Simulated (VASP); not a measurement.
Level of theory: HSE06 screened hybrid (exact exchange on a k-mesh reduced by 3x3x1), VASP's PBE PAW potentials (set 64) (plane waves; VASP).

The input files of a VASP run:

File POSCAR:
```
SnS2, 2 layers
3.6636190
  0.9999998818   0.0000000000   0.0000000000
 -0.4999999409   0.8660253805   0.0000000000
  0.0000000000   0.0000000000   6.7325767803
S Sn
4 2
Direct
  0.6666670000   0.3333330000   0.3212602897
  0.3333330000   0.6666670000   0.4414296199
  0.6666670000   0.3333330000   0.5585703801
  0.3333330000   0.6666670000   0.6787397103
  1.0000000000   0.0000000000   0.3813915235
  0.0000000000   0.0000000000   0.6186084765
```

### INCAR
```
AEXX  =  0.25
ALGO  =  Normal
EDIFF  =  1E-5
ENCUT  =  400
GGA  =  PE
HFSCREEN  =  0.2
ISIF  =  0
ISMEAR  =  0
ISYM  =  3
LASPH  =  T
LCHARG  =  F
LHFCALC  =  T
LMAXMIX  =  4
LREAL  =  F
LVHAR  =  T
LWAVE  =  F
NELM  =  50
NELMIN  =  4
NKREDX  =  3
NKREDY  =  3
PREC  =  Normal
PRECFOCK  =  Fast
SIGMA  =  0.05
SYMPREC  =  1E-4
SYSTEM  =  SnS2, 2 layers
```

File KPOINTS:
```
Automatic mesh
0
Gamma
12 12 1
0 0 0
```

POTCAR, in this order: S Sn (PBE.64 set). Program: vasp_std. Read from the step before: WAVECAR.

The run wrote:

OUTCAR:
```
 ion  position               nearest neighbor table
   1  0.667  0.333  0.321-   5 2.58   5 2.58   5 2.58
   2  0.333  0.667  0.441-   5 2.58   5 2.58   5 2.58
   3  0.667  0.333  0.559-   6 2.58   6 2.58   6 2.58
   4  0.333  0.667  0.679-   6 2.58   6 2.58   6 2.58
   5  0.000  0.000  0.381-   2 2.58   2 2.58   2 2.58   1 2.58   1 2.58   1 2.58
   6  0.000  0.000  0.619-   3 2.58   3 2.58   3 2.58   4 2.58   4 2.58   4 2.58
  LATTYP: Found a hexagonal cell.
 ALAT       =     3.6636185671
 C/A-ratio  =     6.7325775759
 Subroutine PRICEL returns:
 Original cell was already a primitive cell.
 Subroutine GETGRP returns: Found 12 space group operations
The static configuration has the point symmetry D_3d.
The dynamic configuration has the point symmetry D_3d.
 Subroutine INISYM returns: Found 12 space group operations
 Subroutine IBZKPT returns following result:
 Found     19 irreducible k-points:

 Following reciprocal coordinates:
            Coordinates               Weight
  0.000000  0.000000  0.000000      1.000000
  0.083333  0.000000  0.000000      6.000000
  0.166667  0.000000  0.000000      6.000000
  0.250000  0.000000  0.000000      6.000000
  0.333333  0.000000  0.000000      6.000000
  0.416667  0.000000  0.000000      6.000000
  0.500000  0.000000  0.000000      3.000000
  0.083333  0.083333  0.000000      6.000000
  0.166667  0.083333  0.000000     12.000000
  0.250000  0.083333  0.000000     12.000000
  0.333333  0.083333  0.000000     12.000000
  0.416667  0.083333  0.000000     12.000000
  0.166667  0.166667  0.000000      6.000000
  0.250000  0.166667  0.000000     12.000000
  0.333333  0.166667  0.000000     12.000000
  0.416667  0.166667  0.000000      6.000000
  0.250000  0.250000  0.000000      6.000000
  0.333333  0.250000  0.000000     12.000000
  0.333333  0.333333  0.000000      2.000000
 Subroutine IBZKPT_HF returns following result:
   k-points           NKPTS =     19   k-points in BZ     NKDIM =    144   number of bands    NBANDS=     20
   number of dos      NEDOS =    301   number of ions     NIONS =      6
   total plane-waves  NPLWV =  40824
   dimension x,y,z NGX =    18 NGY =   18 NGZ =  126
   dimension x,y,z NGXF=    36 NGYF=   36 NGZF=  252
   ions per type =               4   2
   PREC   = normal    normal or accurate (medium, high low for compatibility)
   ISTART =      1    job   : 0-new  1-cont  2-samecut
   ICHARG =      0    charge: 1-file 2-atom 10-const
   ISPIN  =      1    spin polarized calculation?
   LNONCOLLINEAR =      F non collinear calculations
   LSORBIT =      F    spin-orbit coupling
   INIWAV =      1    electr: 0-lowe 1-rand  2-diag
   ENCUT  =  400.0 eV  29.40 Ry    5.42 a.u.   5.97  5.97 40.22*2*pi/ulx,y,z
   NELM   =     50;   NELMIN=  4; NELMDL=  0     # of ELM steps
   EDIFF  = 0.1E-04   stopping-criterion for ELM
   LREAL  =      F    real-space projection
   NLSPLINE    = F    spline interpolate recip. space projectors
   LMAXMIX     =    4 max onsite mixed and CHGCAR
   VOSKOWN=      0    Vosko Wilk Nusair interpolation
   EDIFFG = 0.1E-03   stopping-criterion for IOM
   NSW    =      0    number of steps for IOM
   NBLOCK =      1;   KBLOCK =      1    inner block; outer block
   IBRION =     -1    ionic relax: 0-MD 1-quasi-New 2-CG
   NFREE  =      0    steps in history (QN), initial steepest desc. (CG)
   ISIF   =      0    stress and relaxation
   ISYM   =      3    0-nonsym 1-usesym 2-fastsym
   TEIN   =    0.0    initial temperature
   TEBEG  =    0.0;   TEEND  =   0.0 temperature during run
   SMASS  =  -3.00    Nose mass-parameter (am)
   PSTRESS=    0.0 pullay stress
   NELECT =      32.0000    total number of electrons
   EFERMI =   0.00;   METHOD = LEGACY
   ISMEAR =     0;   SIGMA  =   0.05  broadening in eV -4-tet -1-fermi 0-gaus
...
```

### OSZICAR
```
       N       E                     dE             d eps       ncg     rms          rms(c)
DAV:   1    -0.324796203254E+02   -0.32480E+02   -0.94232E-01   768   0.600E+00    0.198E+00
DAV:   2    -0.324883111928E+02   -0.86909E-02   -0.58277E-02   868   0.119E+00    0.131E+00
DAV:   3    -0.324834738447E+02    0.48373E-02   -0.57832E-03   836   0.387E-01    0.757E-01
DAV:   4    -0.324820246914E+02    0.14492E-02   -0.17532E-03   900   0.200E-01    0.417E-01
DAV:   5    -0.324815478171E+02    0.47687E-03   -0.32901E-04   928   0.955E-02    0.218E-01
DAV:   6    -0.324813708191E+02    0.17700E-03   -0.96869E-05   892   0.579E-02    0.110E-01
DAV:   7    -0.324813144427E+02    0.56376E-04   -0.35564E-05   708   0.357E-02    0.552E-02
DAV:   8    -0.324812983741E+02    0.16069E-04   -0.11804E-05   464   0.215E-02    0.304E-02
DAV:   9    -0.324812955544E+02    0.28196E-05   -0.43504E-06   480   0.138E-02
   1 F= -.32481296E+02 E0= -.32481296E+02  d E =-.122870E-10
```

OUTCAR:
```
------------------------ aborting loop because EDIFF is reached ----------------------------------------
  volume of cell :      286.71
      direct lattice vectors                 reciprocal lattice vectors
     3.663618567  0.000000000  0.000000000     0.272954180  0.157590155  0.000000000
    -1.831809283  3.172787039  0.000000000     0.000000000  0.315180309  0.000000000
     0.000000000  0.000000000 24.665596211     0.000000000  0.000000000  0.040542300
  FREE ENERGIE OF THE ION-ELECTRON SYSTEM (eV)
  ---------------------------------------------------
  free  energy   TOTEN  =       -32.4812955544 eV

  energy  without entropy=      -32.4812955544  energy(sigma->0) =      -32.48129555

  exchange ACFDT corr.  =         0.00000000  see jH, gK, PRB 81, 115126
```
(Selected blocks of OUTCAR.)

Exact exchange is summed on a reduced mesh (NKRED).

The cell is a sheet with vacuum, built from SnS2 (1T layered). The cell's shape comes from a PBE relaxation.
